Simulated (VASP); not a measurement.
# MnSe with optB86b-vdW + U: from relaxation to properties, part 3 of 10

What structure does MnSe take at this level, and what are its properties? The start is a cell from a database of measured crystal structures.

VASP 6.6.1, plane waves and PAW; the level of theory is named at each step.

So far, gap on the k-mesh (eV): step 2 (magnetic order: ferromagnetic) 0.664; step 3 (magnetic order: antiferromagnetic, q = (0, 0, 1/2)) 1.79.

The database entry behind the starting cell differs from later determinations by our own check (about 0.4 % short), so it need not match the best structure at ambient conditions.

## 4. Magnetic order: antiferromagnetic, q = (1/2, 1/2, 0)

Level of this step: optB86b-vdW, DFT+U (Mn d 5 eV), spin-polarised from an antiferromagnetic start; plane waves and PAW (Mn_pv, Se) (VASP).

Next, a pattern with opposite moments, which needs a doubled cell; q is given in the reciprocal vectors of the primitive cell.

Contents of INCAR:

```
SYSTEM = MnSe
PREC = Accurate
ENCUT = 400
EDIFF = 1E-06
NELM = 100
ISMEAR = 0
SIGMA = 0.05
LREAL = .FALSE.
ALGO = Normal
GGA = MK
AGGAC = 0
LUSE_VDW = .TRUE.
PARAM1 = 0.1234
PARAM2 = 1
LASPH = .TRUE.
NBANDS = 27
ISPIN = 2
MAGMOM = 4 -4 0 0
LDAU = .TRUE.
LDAUTYPE = 2
LDAUL = 2 -1
LDAUU = 5 0
LDAUJ = 0 0
LDAUPRINT = 1
LMAXMIX = 4
LORBIT = 11
LWAVE = .FALSE.
LCHARG = .FALSE.
KPAR = 4
ISIF = 2
```

Contents of POSCAR:

```
MnSe
1.0
    0.0000000000      5.4400000000      5.4400000000
    2.7200000000      2.7200000000      5.4400000000
    2.7200000000      2.7200000000      0.0000000000
Mn Se
2 2
Direct
    0.0000000000      0.0000000000      0.0000000000
    0.5000000000      0.0000000000      0.0000000000
    0.0000000000      0.5000000000      0.5000000000
    0.5000000000      0.5000000000      0.5000000000
```

Contents of KPOINTS:

```
Automatic mesh
0
Gamma
7 7 7
0 0 0
```

Potentials, in the order of the species: Mn_pv and Se (PBE family, release 64).

On the command line:

```
> mpirun -np 4 vasp_std
```

Output:

```text
[... set-up lines as in an earlier step ...]
 entering main loop
       N       E                     dE             d eps       ncg     rms          rms(c)
DAV:   1     0.328853795129E+03    0.32885E+03   -0.18482E+04  4976   0.121E+03
DAV:   2     0.114709198371E+02   -0.31738E+03   -0.30715E+03  4413   0.359E+02
DAV:   3    -0.108772415724E+02   -0.22348E+02   -0.21961E+02  4926   0.988E+01
DAV:   4    -0.114332757078E+02   -0.55603E+00   -0.55437E+00  4999   0.153E+01
DAV:   5    -0.114398661669E+02   -0.65905E-02   -0.65890E-02  4891   0.201E+00    0.139E+01
DAV:   6    -0.128706447158E+02   -0.14308E+01   -0.17894E+01  4401   0.449E+01    0.149E+01
DAV:   7    -0.139434045951E+02   -0.10728E+01   -0.29283E+00  4699   0.123E+01    0.805E+00
DAV:   8    -0.139386807079E+02    0.47239E-02   -0.23960E-01  4849   0.393E+00    0.495E+00
DAV:   9    -0.139975961379E+02   -0.58915E-01   -0.46131E-02  4796   0.234E+00    0.523E-01
DAV:  10    -0.139977085696E+02   -0.11243E-03   -0.12935E-02  5134   0.120E+00    0.234E-01
DAV:  11    -0.139982117402E+02   -0.50317E-03   -0.11721E-03  4791   0.285E-01    0.114E-01
DAV:  12    -0.139983669123E+02   -0.15517E-03   -0.14437E-04  4801   0.120E-01    0.543E-02
DAV:  13    -0.139984068180E+02   -0.39906E-04   -0.73515E-05  4483   0.420E-02    0.211E-02
DAV:  14    -0.139984085451E+02   -0.17271E-05   -0.42913E-06  4820   0.154E-02    0.937E-03
DAV:  15    -0.139984105369E+02   -0.19918E-05   -0.35877E-06  4556   0.127E-02    0.362E-03
DAV:  16    -0.139984107824E+02   -0.24552E-06   -0.73524E-07  2358   0.461E-03
   1 F= -.13998411E+02 E0= -.13998411E+02  d E =-.668301E-21  mag=     0.0000
```

Run time: 2.5 min. Hardware: 4 MPI ranks of AMD EPYC 7R43, shared host; peak memory 2.8 GiB.

Parts of OUTCAR (step 4):

```text
  LATTYP: Found a simple tetragonal cell.
 ALAT       =     3.8466608897
 C/A-ratio  =     1.4142135624

 Subroutine GETGRP returns: Found 16 space group operations
 (whereof 16 operations were pure point group operations)

The static configuration has the point symmetry D_4h.

 Found     40 irreducible k-points:

   k-points           NKPTS =     40   k-points in BZ     NKDIM =     40   number of bands    NBANDS=     27

   dimension x,y,z NGX =    50 NGY =   48 NGZ =   28
   dimension x,y,z NGXF=   100 NGYF=   96 NGZF=   56

   ENCUT  =  400.0 eV  29.40 Ry    5.42 a.u.  12.55 10.87  6.27*2*pi/ulx,y,z

   NELECT =      38.0000    total number of electrons

atom =   1  type =  1  l = 2

 onsite density matrix

spin component  1

  0.9373 -0.0000 -0.0000  0.0000 -0.0000
 -0.0000  0.9366  0.0000  0.0000 -0.0000
 -0.0000  0.0000  0.9554  0.0000  0.0000
  0.0000  0.0000  0.0000  0.9366 -0.0000
 -0.0000 -0.0000  0.0000 -0.0000  0.9555

spin component  2

  0.0136  0.0000  0.0000 -0.0000  0.0000
  0.0000  0.0144 -0.0000 -0.0000  0.0000
  0.0000 -0.0000  0.0709  0.0000 -0.0000
 -0.0000 -0.0000  0.0000  0.0144  0.0000
  0.0000  0.0000 -0.0000  0.0000  0.0731

 occupancies and eigenvectors

  o =  0.0136  v =  0.0000  0.0000  0.0000  0.0000  0.0000  1.0000 -0.0000 -0.0000  0.0000 -0.0000      0.0000  0.0000  0.0000  0.0000  0.0000  0.0000  0.0000  0.0000  0.0000  0.0000
  o =  0.0144  v =  0.0000  0.0000  0.0000  0.0000  0.0000  0.0000  1.0000 -0.0000  0.0051  0.0000      0.0000  0.0000  0.0000  0.0000  0.0000  0.0000  0.0000  0.0000  0.0000  0.0000
  o =  0.0144  v =  0.0000  0.0000  0.0000  0.0000  0.0000  0.0000  0.0051  0.0000 -1.0000  0.0000      0.0000  0.0000  0.0000  0.0000  0.0000  0.0000  0.0000  0.0000  0.0000  0.0000
  o =  0.0709  v =  0.0000  0.0000  0.0000  0.0000  0.0000  0.0000 -0.0000  1.0000  0.0000  0.0000      0.0000  0.0000  0.0000  0.0000  0.0000  0.0000  0.0000  0.0000  0.0000  0.0000
  o =  0.0731  v =  0.0000  0.0000  0.0000  0.0000  0.0000 -0.0000  0.0000  0.0000 -0.0000 -1.0000      0.0000  0.0000  0.0000  0.0000  0.0000  0.0000  0.0000  0.0000  0.0000  0.0000
  o =  0.9366  v =  0.0000  0.0068 -0.0000 -1.0000  0.0000  0.0000  0.0000  0.0000  0.0000  0.0000      0.0000  0.0000  0.0000  0.0000  0.0000  0.0000  0.0000  0.0000  0.0000  0.0000
  o =  0.9366  v =  0.0000 -1.0000  0.0000 -0.0068  0.0000  0.0000  0.0000  0.0000  0.0000  0.0000      0.0000  0.0000  0.0000  0.0000  0.0000  0.0000  0.0000  0.0000  0.0000  0.0000
  o =  0.9373  v =  1.0000  0.0000  0.0000  0.0000  0.0000  0.0000  0.0000  0.0000  0.0000  0.0000      0.0000  0.0000  0.0000  0.0000  0.0000  0.0000  0.0000  0.0000  0.0000  0.0000
  o =  0.9554  v =  0.0000  0.0000  1.0000 -0.0000  0.0000  0.0000  0.0000  0.0000  0.0000  0.0000      0.0000  0.0000  0.0000  0.0000  0.0000  0.0000  0.0000  0.0000  0.0000  0.0000
  o =  0.9555  v =  0.0000 -0.0000  0.0000 -0.0000 -1.0000  0.0000  0.0000  0.0000  0.0000  0.0000      0.0000  0.0000  0.0000  0.0000  0.0000  0.0000  0.0000  0.0000  0.0000  0.0000

atom =   2  type =  1  l = 2

 onsite density matrix

spin component  1

  0.0136 -0.0000 -0.0000  0.0000 -0.0000
 -0.0000  0.0144 -0.0000 -0.0000 -0.0000
 -0.0000 -0.0000  0.0709  0.0000  0.0000
  0.0000 -0.0000  0.0000  0.0144 -0.0000
 -0.0000 -0.0000  0.0000 -0.0000  0.0731

spin component  2

  0.9373 -0.0000  0.0000  0.0000  0.0000
 -0.0000  0.9366  0.0000  0.0000 -0.0000
  0.0000  0.0000  0.9554 -0.0000  0.0000
  0.0000  0.0000 -0.0000  0.9366  0.0000
  0.0000 -0.0000  0.0000  0.0000  0.9555

 occupancies and eigenvectors

  o =  0.0136  v =  1.0000  0.0000  0.0000 -0.0000  0.0000  0.0000  0.0000  0.0000  0.0000  0.0000      0.0000  0.0000  0.0000  0.0000  0.0000  0.0000  0.0000  0.0000  0.0000  0.0000
  o =  0.0144  v = -0.0000  1.0000  0.0000  0.0024  0.0000  0.0000  0.0000  0.0000  0.0000  0.0000      0.0000  0.0000  0.0000  0.0000  0.0000  0.0000  0.0000  0.0000  0.0000  0.0000
  o =  0.0144  v = -0.0000  0.0024 -0.0000 -1.0000  0.0000  0.0000  0.0000  0.0000  0.0000  0.0000      0.0000  0.0000  0.0000  0.0000  0.0000  0.0000  0.0000  0.0000  0.0000  0.0000
  o =  0.0709  v = -0.0000 -0.0000  1.0000 -0.0000 -0.0000  0.0000  0.0000  0.0000  0.0000  0.0000      0.0000  0.0000  0.0000  0.0000  0.0000  0.0000  0.0000  0.0000  0.0000  0.0000
  o =  0.0731  v =  0.0000  0.0000 -0.0000 -0.0000 -1.0000  0.0000  0.0000  0.0000  0.0000  0.0000      0.0000  0.0000  0.0000  0.0000  0.0000  0.0000  0.0000  0.0000  0.0000  0.0000
  o =  0.9366  v =  0.0000  0.0000  0.0000  0.0000  0.0000  0.0000  0.0724  0.0000 -0.9974 -0.0000      0.0000  0.0000  0.0000  0.0000  0.0000  0.0000  0.0000  0.0000  0.0000  0.0000
  o =  0.9366  v =  0.0000  0.0000  0.0000  0.0000  0.0000  0.0000 -0.9974  0.0000 -0.0724 -0.0000      0.0000  0.0000  0.0000  0.0000  0.0000  0.0000  0.0000  0.0000  0.0000  0.0000
  o =  0.9373  v =  0.0000  0.0000  0.0000  0.0000  0.0000  1.0000  0.0000  0.0000  0.0000  0.0000      0.0000  0.0000  0.0000  0.0000  0.0000  0.0000  0.0000  0.0000  0.0000  0.0000
  o =  0.9554  v =  0.0000  0.0000  0.0000  0.0000  0.0000  0.0000 -0.0000 -1.0000 -0.0000 -0.0000      0.0000  0.0000  0.0000  0.0000  0.0000  0.0000  0.0000  0.0000  0.0000  0.0000
  o =  0.9555  v =  0.0000  0.0000  0.0000  0.0000  0.0000  0.0000 -0.0000 -0.0000 -0.0000  1.0000      0.0000  0.0000  0.0000  0.0000  0.0000  0.0000  0.0000  0.0000  0.0000  0.0000

 E-fermi :   5.5035

 spin component 1
 k-point     1 :       0.0000    0.0000    0.0000
  band No.  band energies     occupation
    ...
     15       2.7078      1.00000
     16       2.7078      1.00000
     17       4.4443      1.00000
     18       4.4443      1.00000
     19       4.4454      1.00000
     20       6.1613      0.00000
     21       6.7537      0.00000
     22       7.5896      0.00000
     23       7.8098      0.00000
     24       8.2084      0.00000
    ...

 k-point     2 :       0.1429    0.0000    0.0000
  band No.  band energies     occupation
    ...
     15       2.0573      1.00000
     16       2.8893      1.00000
     17       3.4470      1.00000
     18       4.2308      1.00000
     19       4.4636      1.00000
     20       6.8852      0.00000
     21       7.2606      0.00000
     22       8.1192      0.00000
     23       8.1375      0.00000
     24       8.2357      0.00000
    ...

 k-point     3 :       0.2857    0.0000    0.0000
  band No.  band energies     occupation
    ...
     15       1.2428      1.00000
     16       2.1778      1.00000
     17       3.1168      1.00000
     18       3.6517      1.00000
     19       4.7185      1.00000
     20       7.5548      0.00000
     21       8.0882      0.00000
     22       8.2987      0.00000
     23       8.4253      0.00000
     24       8.6641      0.00000
    ...

 k-point     4 :       0.4286    0.0000    0.0000
  band No.  band energies     occupation
    ...
     15       1.6094      1.00000
     16       1.7332      1.00000
     17       2.9434      1.00000
     18       3.1565      1.00000
     19       5.1362      1.00000
     20       8.0357      0.00000
     21       8.3514      0.00000
     22       8.4901      0.00000
     23       8.5997      0.00000
     24       9.4756      0.00000
    ...

Total vdW correction in eV:      6.8137083

  Total        1.2899621      1.2899621      1.3811869      0.0000000      0.0000000      0.0000000
  in kB       25.6756142     25.6756142     27.4913659      0.0000000      0.0000000      0.0000000
  external PRESSURE =      26.2808648 kB  Pullay stress =       0.0000000 kB

  energy-cutoff  :      400.00
  volume of cell :       80.49
      direct lattice vectors                 reciprocal lattice vectors
     0.000000000  5.440000000  5.440000000    -0.183823529  0.183823529  0.000000000
     2.720000000  2.720000000  5.440000000     0.183823529 -0.183823529  0.183823529
     2.720000000  2.720000000  0.000000000     0.183823529  0.183823529 -0.183823529

 POSITION                                       TOTAL-FORCE (eV/Angst)
 -----------------------------------------------------------------------------------
      0.00000      0.00000      0.00000        -0.000000      0.000000      0.000000
      0.00000      2.72000      2.72000         0.000000     -0.000000      0.000000
      2.72000      2.72000      2.72000        -0.000000     -0.000000     -0.000000
      2.72000      5.44000      5.44000         0.000000     -0.000000      0.000000
 -----------------------------------------------------------------------------------
    total drift:                               -0.000000     -0.000000      0.000000

  FREE ENERGIE OF THE ION-ELECTRON SYSTEM (eV)
  ---------------------------------------------------
  free  energy   TOTEN  =       -13.9984107824 eV

  energy  without entropy=      -13.9984107824  energy(sigma->0) =      -13.99841078

Total vdW correction in eV:      6.8136881

 total charge
# of ion       s       p       d       tot
------------------------------------------
    1        0.229   6.167   4.891  11.287
    2        0.229   6.167   4.891  11.287
    3        1.443   2.473   0.022   3.939
    4        1.443   2.473   0.022   3.939
--------------------------------------------------
tot          3.346  17.280   9.826  30.452

 magnetization (x)
# of ion       s       p       d       tot
------------------------------------------
    1        0.040   0.035   4.525   4.600
    2       -0.040  -0.035  -4.525  -4.600
    3       -0.005  -0.012  -0.004  -0.021
    4        0.005   0.012   0.004   0.021
--------------------------------------------------
tot          0.000   0.000   0.000   0.000

[... 6 further parts left out ...]
```

At this level the cell is under a pressure of 2.6 GPa, so at these settings it is away from equilibrium.

Numbers from this step:

```
irreducible k-points           : 40
symmetry operations            : 16
free energy (TOTEN)            : -14.00 eV
Fermi energy                   : 5.503 eV
pressure                       : 2.628 GPa
valence top at k               : 0.2857, -0.4286, 0.1429
conduction bottom at k         : 0, 0.4286, 0.4286
least direct gap at k          : 0, 0, 0
gap on the k-mesh              : 0.9461 eV
least direct gap on the k-mesh : 1.716 eV
```

Spin moment in the PAW sphere by atom:

```csv
atom,spin moment in the PAW sphere (μB)
Mn1,4.60
Mn2,-4.60
Se3,-0.02
Se4,0.02
```

The energy lies -4.1 meV an atom from the first pattern. The run ends antiferromagnetic with a largest moment of 4.60 μB, and the mesh shows a gap of 0.95 eV.

## 5. The orders side by side

This step: collinear orders at optB86b-vdW, DFT+U (Mn d 5 eV); plane waves and PAW (VASP 6.6.1).

This step runs nothing: it gathers the runs above.

Patterns, by row:

```csv
start,atoms,energy less that of the first (meV/atom),largest site moment (μB),end state
ferromagnetic,2,0,4.62,ferromagnetic
"antiferromagnetic, q = (0, 0, 1/2)",4,-15,4.55,antiferromagnetic
"antiferromagnetic, q = (1/2, 1/2, 0)",4,-4.1,4.6,antiferromagnetic
```

The session goes on in the lowest magnetic state found: antiferromagnetic, q = (0, 0, 1/2). The next one lies 11.0 meV an atom higher.

(Continued in part 4 of 10.)

[Lines on the potential files, build, host, timing and source positions are cut from VASP's logs without a mark.]

[Logs are printed without paths, hosts, clocks, repeated set-up lines and the standing remarks that a program may print on its own settings, such as how far it seeks lower states.]

[Hosts, paths, dates, database ids (printed as entryN), source tags and the programs' standing remarks are cut or masked in the printed files.]

[A measured line is paired with the nearest computed mode of its activity, which favours agreement.]

[In band tables of VASP the shares of atoms and orbitals are scaled to a sum of 1 inside the atoms' spheres.]
